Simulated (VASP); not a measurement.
Level of theory: vdW-DF-cx, VASP's PBE PAW potentials (set 64) (plane waves; VASP 6.6.1).

VASP ran on this input.

**INCAR**
```
# general
SYSTEM   = ZrSe2
PREC     = Accurate
ENCUT    = 520
LREAL    = .FALSE.
LASPH    = .TRUE.

# electronic loop
EDIFF    = 1E-7
NELM     = 100
ALGO     = Normal
LMAXMIX  = 4

# smearing
ISMEAR   = 0
SIGMA    = 0.05

# functional
GGA      = CX
LUSE_VDW = .TRUE.
AGGAC    = 0.0

# ions
IBRION   = 2
NSW      = 30
ISIF     = 4
EDIFFG   = -0.01

# output
LWAVE    = .FALSE.
LCHARG   = .FALSE.
```

File POSCAR:
```
ZrSe2
1.0
  1.8378812541  -3.1833039303   0.0000000000
  1.8378812541   3.1833039303   0.0000000000
  0.0000000000   0.0000000000   5.9519432292
Zr Se
1 2
direct
  0.0000000000   0.0000000000   0.0000000000
  0.3333330000   0.6666670000   0.2617032364
  0.6666670000   0.3333330000   0.7382967636
```

KPOINTS:
```
Automatic mesh
0
Gamma
7 7 4
0 0 0
```

POTCAR, in this order: Zr_sv Se (PBE.64 set). Program: vasp_std.

### Question
What does the run give for the energy per atom (σ→0), band gap (on the k-mesh)?

### Answer

energy per atom (σ→0): -4.741 eV/atom
band gap (on the k-mesh): none (metal, semimetal or under 0.01 eV)

### OSZICAR
```
...
DAV:   2    -0.142232315905E+02    0.43624E-02   -0.25162E-02  1112   0.946E-01    0.210E-01
DAV:   3    -0.142225299916E+02    0.70160E-03   -0.18223E-03  1120   0.287E-01    0.942E-02
DAV:   4    -0.142223268140E+02    0.20318E-03   -0.57483E-04  1192   0.175E-01    0.278E-02
DAV:   5    -0.142223262610E+02    0.55294E-06   -0.52038E-05   992   0.499E-02    0.116E-02
DAV:   6    -0.142223262967E+02   -0.35604E-07   -0.30697E-06  1296   0.108E-02    0.648E-03
DAV:   7    -0.142223264331E+02   -0.13645E-06   -0.62023E-07  1032   0.523E-03    0.179E-03
DAV:   8    -0.142223264389E+02   -0.57910E-08   -0.74785E-08   536   0.193E-03
   5 F= -.14222326E+02 E0= -.14221868E+02  d E =-.308509E-02
```

The compound is ZrSe2 in the 1T layered structure. This cell is one point of a volume scan, at 0.94 of the reference volume. Symmetry was kept, so distortions that lower it aren't found.
